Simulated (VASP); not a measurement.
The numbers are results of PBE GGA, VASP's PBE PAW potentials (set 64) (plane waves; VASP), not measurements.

The input files of a VASP run:

### INCAR
```
SYSTEM = MgSe
PREC = Accurate
ENCUT = 350
EDIFF = 1E-6
NELM = 100
ALGO = Normal
LREAL = .FALSE.
LASPH = .TRUE.
ISMEAR = 0
SIGMA = 0.05
GGA = PE
LMAXMIX = 4
LWAVE = .FALSE.
LCHARG = .FALSE.
IBRION = 2
ISIF = 3
NSW = 60
EDIFFG = -0.01
```

POSCAR:
```
MgSe
1.0
  0.0000000000   2.7300000000   2.7300000000
  2.7300000000   0.0000000000   2.7300000000
  2.7300000000   2.7300000000   0.0000000000
Mg Se
1 1
Cartesian
  0.0000000000   0.0000000000   0.0000000000
  2.7300000000   2.7300000000   2.7300000000
```

File KPOINTS:
```
Automatic mesh
0
Gamma
8 8 8
0 0 0
```

POTCAR, in this order: Mg Se (PBE.64 set). Program: vasp_std.

What VASP printed:

### OUTCAR
```
 ion  position               nearest neighbor table
   1  0.000  0.000  0.000-   2 2.73   2 2.73   2 2.73   2 2.73   2 2.73   2 2.73
   2  0.500  0.500  0.500-   1 2.73   1 2.73   1 2.73   1 2.73   1 2.73   1 2.73
  LATTYP: Found a face centered cubic cell.
 ALAT       =     5.4600000000
 Subroutine PRICEL returns:
 Original cell was already a primitive cell.
 Subroutine GETGRP returns: Found 48 space group operations
The static configuration has the point symmetry O_h .
The dynamic configuration has the point symmetry O_h .
 Subroutine INISYM returns: Found 48 space group operations
 Subroutine IBZKPT returns following result:
 Found     29 irreducible k-points:

 Following reciprocal coordinates:
            Coordinates               Weight
  0.000000  0.000000  0.000000      1.000000
  0.125000  0.000000  0.000000      8.000000
  0.250000  0.000000  0.000000      8.000000
  0.375000  0.000000  0.000000      8.000000
  0.500000  0.000000  0.000000      4.000000
  0.125000  0.125000  0.000000      6.000000
  0.250000  0.125000  0.000000     24.000000
  0.375000  0.125000  0.000000     24.000000
  0.500000  0.125000  0.000000     24.000000
...
```

OSZICAR:
```
       N       E                     dE             d eps       ncg     rms          rms(c)
DAV:   1     0.159651861331E+02    0.15965E+02   -0.29455E+03   480   0.576E+02
DAV:   2    -0.711578096296E+01   -0.23081E+02   -0.22078E+02   592   0.880E+01
DAV:   3    -0.778401212922E+01   -0.66823E+00   -0.66823E+00   552   0.198E+01
DAV:   4    -0.778591639063E+01   -0.19043E-02   -0.19043E-02   728   0.122E+00
DAV:   5    -0.778591730291E+01   -0.91228E-06   -0.91228E-06   528   0.243E-02    0.299E+00
DAV:   6    -0.752839051225E+01    0.25753E+00   -0.54180E-01   512   0.345E+00    0.192E+00
DAV:   7    -0.748564073088E+01    0.42750E-01   -0.22970E-01   592   0.240E+00    0.947E-01
DAV:   8    -0.748524067404E+01    0.40006E-03   -0.90165E-03   520   0.683E-01    0.206E-01
DAV:   9    -0.748521312160E+01    0.27552E-04   -0.11342E-04   656   0.798E-02    0.123E-01
DAV:  10    -0.748523459458E+01   -0.21473E-04   -0.15728E-04   576   0.707E-02    0.273E-02
DAV:  11    -0.748522910926E+01    0.54853E-05   -0.22002E-05   544   0.230E-02    0.104E-02
DAV:  12    -0.748522909247E+01    0.16791E-07   -0.22464E-06   400   0.870E-03
   1 F= -.74852291E+01 E0= -.74852291E+01  d E =-.748523E+01
       N       E                     dE             d eps       ncg     rms          rms(c)
DAV:   1    -0.751056536577E+01   -0.25336E-01   -0.43162E-01   520   0.390E+00    0.762E-01
DAV:   2    -0.749251782188E+01    0.18048E-01   -0.43690E-02   480   0.108E+00    0.261E-01
DAV:   3    -0.748984067003E+01    0.26772E-02   -0.14336E-02   512   0.614E-01    0.141E-01
DAV:   4    -0.748979508411E+01    0.45586E-04   -0.13328E-04   488   0.909E-02    0.829E-02
DAV:   5    -0.748977799220E+01    0.17092E-04   -0.37474E-05   512   0.481E-02    0.160E-02
DAV:   6    -0.748977814681E+01   -0.15461E-06   -0.23584E-07   344   0.449E-03
   2 F= -.74897781E+01 E0= -.74897781E+01  d E =-.454905E-02
       N       E                     dE             d eps       ncg     rms          rms(c)
DAV:   1    -0.749044444399E+01   -0.66645E-03   -0.10744E-02   528   0.623E-01    0.122E-01
DAV:   2    -0.748999722323E+01    0.44722E-03   -0.10762E-03   480   0.169E-01    0.408E-02
DAV:   3    -0.748993128294E+01    0.65940E-04   -0.35552E-04   528   0.969E-02    0.243E-02
DAV:   4    -0.748993056939E+01    0.71354E-06   -0.35053E-06   472   0.146E-02
   3 F= -.74899306E+01 E0= -.74899306E+01  d E =-.470148E-02
```

### OUTCAR
```
------------------------ aborting loop because EDIFF is reached ----------------------------------------
  FORCE on cell =-STRESS in cart. coord.  units (eV):
  Direction    XX          YY          ZZ          XY          YZ          ZX
  --------------------------------------------------------------------------------------
  Total       -0.0011765     -0.0011765     -0.0011765      0.0000000     -0.0000000     -0.0000000
  in kB       -0.0452239     -0.0452239     -0.0452239      0.0000000     -0.0000000     -0.0000000
  external PRESSURE =      -0.0452239 kB  Pullay stress =       0.0000000 kB
  volume of cell :       41.68
      direct lattice vectors                 reciprocal lattice vectors
     0.000000000  2.751919543  2.751919543    -0.181691358  0.181691358  0.181691358
     2.751919543  0.000000000  2.751919543     0.181691358 -0.181691358  0.181691358
     2.751919543  2.751919543 -0.000000000     0.181691358  0.181691358 -0.181691358
 POSITION                                       TOTAL-FORCE (eV/Angst)
 -----------------------------------------------------------------------------------
      0.00000      0.00000      0.00000         0.000000     -0.000000     -0.000000
      2.75192      2.75192      2.75192        -0.000000      0.000000      0.000000
 -----------------------------------------------------------------------------------
    total drift:                               -0.000000     -0.000000      0.000000
  FREE ENERGIE OF THE ION-ELECTRON SYSTEM (eV)
  ---------------------------------------------------
  free  energy   TOTEN  =        -7.4899305694 eV

  energy  without entropy=       -7.4899305694  energy(sigma->0) =       -7.48993057

 reached required accuracy - stopping structural energy minimisation
```
(Selected blocks of OUTCAR.)

**CONTCAR**
```
MgSe
   1.00000000000000
     0.0000000000000000    2.7519195429755010    2.7519195429755010
     2.7519195429755010    0.0000000000000000    2.7519195429755010
     2.7519195429755010    2.7519195429755010   -0.0000000000000000
  Mg              Se
     1     1
Direct
     0.0000000000000000    0.0000000000000000    0.0000000000000000
     0.5000000000000000    0.5000000000000000    0.5000000000000000
```

Energy and stress use the plane-wave basis of the starting cell.

The compound is MgSe in the rock salt structure. This run relaxes it. Symmetry was kept, so distortions that lower it aren't found.
